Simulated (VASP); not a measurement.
Level of theory: LDA (Ceperley-Alder, Perdew-Zunger), VASP's LDA PAW potentials (set 64) (plane waves; VASP 6.6.1).

A VASP calculation is set up with these files.

POSCAR:
```
CuAu
7.0241060
  0.3993485752   0.0000000000   0.0000000000
  0.0000000000   0.3993485752   0.0000000000
  0.0000000000   0.0000000000   0.5000000139
Cu Au
1 1
Cart
  0.0000000000   0.0000000000   0.0000000000
  0.1996742876   0.1996742876   0.2500000070
```

**INCAR**
```
! general
SYSTEM  = CuAu
PREC    = Accurate
ENCUT   = 520
LREAL   = F
LASPH   = T   ! aspherical one-centre terms
ICHARG  = 11   ! fixed density

! electronic loop
EDIFF   = 1E-7
NELM    = 100
ALGO    = Normal   ! blocked Davidson
LMAXMIX = 6

! smearing
ISMEAR  = 0   ! Gaussian
SIGMA   = 0.05

! output
LWAVE   = F
LCHARG  = F
LORBIT  = 11   ! lm-projected
```

### KPOINTS
```
k-points along high-symmetry lines
10
Line-mode
Reciprocal
  0.000000   0.000000   0.000000 ! GAMMA
  0.000000   0.500000   0.000000 ! X

  0.000000   0.500000   0.000000 ! X
  0.500000   0.500000   0.000000 ! M

  0.500000   0.500000   0.000000 ! M
  0.000000   0.000000   0.000000 ! GAMMA

  0.000000   0.000000   0.000000 ! GAMMA
  0.000000   0.000000   0.500000 ! Z

  0.000000   0.000000   0.500000 ! Z
  0.000000   0.500000   0.500000 ! R

  0.000000   0.500000   0.500000 ! R
  0.500000   0.500000   0.500000 ! A

  0.500000   0.500000   0.500000 ! A
  0.000000   0.000000   0.500000 ! Z

  0.000000   0.500000   0.000000 ! X
  0.000000   0.500000   0.500000 ! R

  0.500000   0.500000   0.000000 ! M
  0.500000   0.500000   0.500000 ! A
```

POTCAR, in this order: Cu Au (LDA.64 set). Program: vasp_std. Read from the step before: CHGCAR.

Output of the run:

### OSZICAR
```
       N       E                     dE             d eps       ncg     rms          rms(c)
DAV:   1     0.131630627900E+03    0.13163E+03   -0.11599E+04  2803   0.220E+03
DAV:   2    -0.340502642685E+01   -0.13504E+03   -0.12783E+03  2763   0.342E+02
DAV:   3    -0.822743955592E+01   -0.48224E+01   -0.47226E+01  3408   0.743E+01
DAV:   4    -0.827787273702E+01   -0.50433E-01   -0.50418E-01  3208   0.649E+00
DAV:   5    -0.827955120264E+01   -0.16785E-02   -0.16784E-02  4016   0.127E+00
DAV:   6    -0.827958502707E+01   -0.33824E-04   -0.33824E-04  3486   0.112E-01
DAV:   7    -0.827958537731E+01   -0.35024E-06   -0.34995E-06  3837   0.120E-02
DAV:   8    -0.827958537835E+01   -0.10414E-08   -0.12547E-08  2526   0.103E-03
   1 F= -.82795854E+01 E0= -.82788215E+01  d E =-.152770E-02
```

**OUTCAR**
```
 val. band max:        8.9333957279   @ k =   0.0000   0.5000   0.2222

 cond. band min:       8.9738175749   @ k =   0.0000   0.5000   0.1667



 k-point     1 :       0.0000    0.0000    0.0000
  band No.  band energies     occupation
      1      -0.9639      2.00000
      2       2.3585      2.00000
      3       2.5027      2.00000
      4       4.9620      2.00000
      5       4.9620      2.00000
      6       6.0039      2.00000
      7       6.3816      2.00000
      8       7.1114      2.00000
      9       7.5385      2.00000
     10       7.7760      2.00000
     11       7.7760      2.00000
     12      12.0170      0.00000
     13      18.6949      0.00000
     14      18.8875      0.00000
     15      18.8875      0.00000

 k-point     2 :       0.0000    0.0556    0.0000
  band No.  band energies     occupation
      1      -0.8908      2.00000
      2       2.3977      2.00000
      3       2.5419      2.00000
      4       4.9243      2.00000
      5       4.9805      2.00000
      6       5.9757      2.00000
      7       6.3929      2.00000
      8       7.1043      2.00000
      9       7.4991      2.00000
     10       7.6600      2.00000
     11       7.7580      2.00000
     12      12.2283      0.00000
     13      18.0939      0.00000
     14      19.0192      0.00000
     15      19.0199      0.00000

 k-point     3 :       0.0000    0.1111    0.0000
  band No.  band energies     occupation
      1      -0.6755      2.00000
      2       2.4948      2.00000
      3       2.6752      2.00000
      4       4.8137      2.00000
      5       5.0355      2.00000
      6       5.8929      2.00000
      7       6.4215      2.00000
      8       7.0879      2.00000
      9       7.3792      2.00000
     10       7.3919      2.00000
     11       7.7048      2.00000
     12      12.7947      0.00000
     13      16.9310      0.00000
     14      19.0572      0.00000
     15      19.4027      0.00000

...
```

The density is held fixed in this step, so its total energy and stress have no physical meaning. Unless said otherwise, spin-orbit coupling is left out, though it shifts the bands of the heavy elements here.

The compound is CuAu in the L1_0 structure, a metal: the band maximum and minimum printed above are only the levels nearest the Fermi level at the sampled k-points, not the edges of a gap. It was relaxed first.
